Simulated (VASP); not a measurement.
These are PBE GGA, VASP's PBE PAW potentials (set 64) (plane waves; VASP 6.6.1) values and carry that method's errors.

The input files of a VASP run:

**POSCAR**
```
MgI2
1
    4.1956800000     0.0000000000     0.0000000000
   -2.0978400000     3.6335650000     0.0000000000
    0.0000000000     0.0000000000     7.1057300000
Mg I
1 2
Direct
 -0.0123540000  -0.0018200000   0.0029440000
  0.3367350000   0.6690170000   0.2315730000
  0.6756190000   0.3328030000   0.7654830000
```

KPOINTS:
```
Automatic mesh
0
Gamma
5 5 3
0 0 0
```

INCAR:
```
# general
SYSTEM =MgI2
PREC   =Accurate
ENCUT  =300
LREAL  =F
LASPH  =T

# electronic loop
EDIFF  =1E-6
NELM   =100
ALGO   =Normal
LMAXMIX=4

# smearing
ISMEAR =0
SIGMA  =0.01

# functional
GGA    =PE

# ions
ISIF   =2

# output
LWAVE  =F
LCHARG =F
```

POTCAR, in this order: Mg I (PBE.64 set). Program: vasp_std.

The run wrote:

File OUTCAR:
```
 ion  position               nearest neighbor table
   1  0.988  0.998  0.003-   2 2.87   3 2.89   2 2.93   3 2.95   2 2.95   3 3.02
   2  0.337  0.669  0.232-   1 2.87   1 2.93   1 2.95
   3  0.676  0.333  0.765-   1 2.89   1 2.95   1 3.02
  LATTYP: Found a hexagonal cell.
 ALAT       =     4.1956800000
 C/A-ratio  =     1.6935824467
 Subroutine PRICEL returns:
 Original cell was already a primitive cell.
 Subroutine GETGRP returns: Found  1 space group operations
The static configuration has the point symmetry C_1 .
The dynamic configuration has the point symmetry C_1 .
 Subroutine INISYM returns: Found  1 space group operations
 Subroutine IBZKPT returns following result:
 Found     38 irreducible k-points:

 Following reciprocal coordinates:
            Coordinates               Weight
  0.000000  0.000000  0.000000      1.000000
  0.200000 -0.000000  0.000000      2.000000
  0.000000  0.200000  0.000000      2.000000
 -0.200000  0.200000  0.000000      2.000000
  0.400000 -0.000000  0.000000      2.000000
  0.000000  0.400000  0.000000      2.000000
 -0.400000  0.400000  0.000000      2.000000
...
```

### OSZICAR
```
       N       E                     dE             d eps       ncg     rms          rms(c)
DAV:   1     0.628624629650E+02    0.62862E+02   -0.42728E+03   912   0.656E+02
DAV:   2    -0.313223677511E+01   -0.65995E+02   -0.61323E+02  1304   0.129E+02
DAV:   3    -0.778323602706E+01   -0.46510E+01   -0.46365E+01  1160   0.410E+01
DAV:   4    -0.787294057125E+01   -0.89705E-01   -0.89692E-01  1252   0.722E+00
DAV:   5    -0.787396368474E+01   -0.10231E-02   -0.10231E-02  1144   0.705E-01    0.386E+00
DAV:   6    -0.773887562516E+01    0.13509E+00   -0.15978E-01   960   0.218E+00    0.267E+00
DAV:   7    -0.771290155695E+01    0.25974E-01   -0.14999E-01  1048   0.217E+00    0.767E-01
DAV:   8    -0.771119309203E+01    0.17085E-02   -0.10620E-02  1052   0.632E-01    0.242E-01
DAV:   9    -0.771133061931E+01   -0.13753E-03   -0.96029E-04  1160   0.228E-01    0.854E-02
DAV:  10    -0.771131904275E+01    0.11577E-04   -0.39818E-05  1100   0.494E-02    0.404E-02
DAV:  11    -0.771132684182E+01   -0.77991E-05   -0.19020E-05  1120   0.349E-02    0.300E-02
DAV:  12    -0.771132749118E+01   -0.64937E-06   -0.23493E-06  1008   0.111E-02
   1 F= -.77113275E+01 E0= -.77113275E+01  d E =-.799893E-37
```

File OUTCAR:
```
------------------------ aborting loop because EDIFF is reached ----------------------------------------
  FORCE on cell =-STRESS in cart. coord.  units (eV):
  Direction    XX          YY          ZZ          XY          YZ          ZX
  --------------------------------------------------------------------------------------
  Total        0.3230037      0.2890552      0.5470341      0.0257880     -0.0622261      0.0448586
  in kB        4.7772077      4.2751114      8.0906051      0.3814026     -0.9203199      0.6634567
  external PRESSURE =       5.7143081 kB  Pullay stress =       0.0000000 kB
  volume of cell :      108.33
      direct lattice vectors                 reciprocal lattice vectors
     4.195680000  0.000000000  0.000000000     0.238340388  0.137605905  0.000000000
    -2.097840000  3.633565000  0.000000000     0.000000000  0.275211810  0.000000000
     0.000000000  0.000000000  7.105730000     0.000000000  0.000000000  0.140731494
 POSITION                                       TOTAL-FORCE (eV/Angst)
 -----------------------------------------------------------------------------------
      2.04982      3.62695      0.02092         0.165993      0.018542     -0.163442
      0.00934      2.43092      1.64550        -0.068772     -0.029017      0.140841
      2.13651      1.20926      5.43932        -0.097221      0.010475      0.022602
 -----------------------------------------------------------------------------------
    total drift:                               -0.000164     -0.000040      0.000486
  FREE ENERGIE OF THE ION-ELECTRON SYSTEM (eV)
  ---------------------------------------------------
  free  energy   TOTEN  =        -7.7113274912 eV

  energy  without entropy=       -7.7113274912  energy(sigma->0) =       -7.71132749
```
(Selected blocks of OUTCAR.)

The structure comes from a computed database's MgI2 entry; how it stands against other phases isn't given here. The cell was not relaxed at this level, atoms are displaced from their ideal sites.
